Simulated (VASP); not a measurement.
All values below come from PBE GGA, VASP's PBE PAW potentials (set 64) (plane waves; VASP).

A VASP calculation is set up with these files.

INCAR:
```
! general
SYSTEM  = Sn
PREC    = Accurate
ENCUT   = 500
LREAL   = F
LASPH   = T

! electronic loop
EDIFF   = 1E-6
NELM    = 100
ALGO    = Normal
LMAXMIX = 4

! smearing
ISMEAR  = 1
SIGMA   = 0.1

! functional
GGA     = PE

! ions
IBRION  = 2
NSW     = 40
ISIF    = 3
EDIFFG  = -0.02
PSTRESS = 450

! output
LWAVE   = F
LCHARG  = F
```

File POSCAR:
```
Sn
1.0
 -2.6177810710   2.6177810710   1.4193251638
  2.6177810710  -2.6177810710   1.4193251638
  2.6177810710   2.6177810710  -1.4193251638
Sn
2
Cartesian
  2.6177810710   0.0000000000   0.7096625819
  2.6177810710   2.6177810710   1.4193251638
```

KPOINTS:
```
Automatic mesh
0
Gamma
14 14 14
0 0 0
```

POTCAR, in this order: Sn_d (PBE.64 set). Program: vasp_std.

The resulting files:

File OUTCAR:
```
 ion  position               nearest neighbor table
   1  0.250  0.750  0.500-   2 2.71   2 2.71   2 2.71   2 2.71   2 3.37   2 3.37   2 3.37   2 3.37
  LATTYP: Found a body centered tetragonal cell.
 ALAT       =     5.2355621420
 C/A-ratio  =     0.5421863499
 Subroutine PRICEL returns:
 Original cell was already a primitive cell.
 Subroutine GETGRP returns: Found 16 space group operations
The static configuration has the point symmetry D_2d.
 The point group associated with its full space group is D_4h.
The dynamic configuration has the point symmetry D_2d.
 Subroutine INISYM returns: Found 16 space group operations
 Subroutine IBZKPT returns following result:
 Found    244 irreducible k-points:

 Following reciprocal coordinates:
            Coordinates               Weight
  0.000000  0.000000  0.000000      1.000000
  0.071429 -0.000000  0.000000      8.000000
  0.142857  0.000000  0.000000      8.000000
  0.214286  0.000000  0.000000      8.000000
  0.285714  0.000000  0.000000      8.000000
  0.357143  0.000000  0.000000      8.000000
  0.428571  0.000000  0.000000      8.000000
  0.500000  0.000000  0.000000      4.000000
  0.071429  0.071429  0.000000      8.000000
  0.142857  0.071429  0.000000     16.000000
  0.214286  0.071429 -0.000000     16.000000
  0.285714  0.071429  0.000000     16.000000
  0.357143  0.071429  0.000000     16.000000
  0.428571  0.071429 -0.000000     16.000000
  0.500000  0.071429  0.000000     16.000000
 -0.428571  0.071429 -0.000000     16.000000
 -0.357143  0.071429  0.000000     16.000000
 -0.285714  0.071429 -0.000000     16.000000
 -0.214286  0.071429  0.000000     16.000000
 -0.142857  0.071429 -0.000000     16.000000
 -0.071429  0.071429  0.000000      4.000000
  0.142857  0.142857  0.000000      8.000000
  0.214286  0.142857  0.000000     16.000000
...
```

OSZICAR:
```
       N       E                     dE             d eps       ncg     rms          rms(c)
DAV:   1     0.200006449667E+03    0.20001E+03   -0.14717E+04  8920   0.268E+03
DAV:   2     0.999224191342E+01   -0.19001E+03   -0.18761E+03  8804   0.451E+02
DAV:   3    -0.552895244418E+01   -0.15521E+02   -0.15356E+02  9938   0.135E+02
DAV:   4    -0.594362113526E+01   -0.41467E+00   -0.41332E+00 10854   0.233E+01
DAV:   5    -0.595715458458E+01   -0.13533E-01   -0.13532E-01 11864   0.374E+00    0.436E+00
DAV:   6    -0.589329463837E+01    0.63860E-01   -0.40468E-02 11782   0.386E+00    0.247E+00
DAV:   7    -0.586143141921E+01    0.31863E-01   -0.32368E-02 11548   0.333E+00    0.197E-01
DAV:   8    -0.586072250568E+01    0.70891E-03   -0.32334E-03 11246   0.919E-01    0.326E-02
DAV:   9    -0.586073706943E+01   -0.14564E-04   -0.89564E-05 12208   0.112E-01    0.208E-02
DAV:  10    -0.586072935232E+01    0.77171E-05   -0.62456E-06 11518   0.360E-02    0.247E-03
DAV:  11    -0.586072990758E+01   -0.55526E-06   -0.35546E-07  5268   0.102E-02
   1 F= 0.50665098E+01 E0= 0.50666389E+01  d E =0.506651E+01
```

**OUTCAR**
```
------------------------ aborting loop because EDIFF is reached ----------------------------------------
  FORCE on cell =-STRESS in cart. coord.  units (eV):
  Direction    XX          YY          ZZ          XY          YZ          ZX
  --------------------------------------------------------------------------------------
  Total       10.9266353     10.9266353     10.9286139      0.0000000      0.0000000      0.0000000
  in kB      449.9751101    449.9751101    450.0565891      0.0000000      0.0000000      0.0000000
  external PRESSURE =       0.0022698 kB  Pullay stress =     450.0000000 kB
  volume of cell :       38.91
      direct lattice vectors                 reciprocal lattice vectors
    -2.617781071  2.617781071  1.419325164     0.000000000  0.191001458  0.352280093
     2.617781071 -2.617781071  1.419325164     0.191001458  0.000000000  0.352280093
     2.617781071  2.617781071 -1.419325164     0.191001458  0.191001458  0.000000000
 POSITION                                       TOTAL-FORCE (eV/Angst)
 -----------------------------------------------------------------------------------
      2.61778     -0.00000      0.70966        -0.000000     -0.000000      0.000000
      0.00000      0.00000      0.00000         0.000000      0.000000     -0.000000
 -----------------------------------------------------------------------------------
    total drift:                                0.000000     -0.000000      0.000000
  FREE ENERGIE OF THE ION-ELECTRON SYSTEM (eV)
  ---------------------------------------------------
  free  energy   TOTEN  =        -5.8607299076 eV

  energy  without entropy=       -5.8603428226  energy(sigma->0) =       -5.86060088
  enthalpy is  TOTEN    =         5.0665098306 eV   P V=       10.9272397381

 reached required accuracy - stopping structural energy minimisation
```
(Selected blocks of OUTCAR.)

The material is Sn in the beta structure. It was relaxed first under an external pressure of 45 GPa. At this pressure the beta structure is hypothetical: real tin has by then changed to a body-centred tetragonal or cubic phase, and the relaxation keeps the beta structure's symmetry.
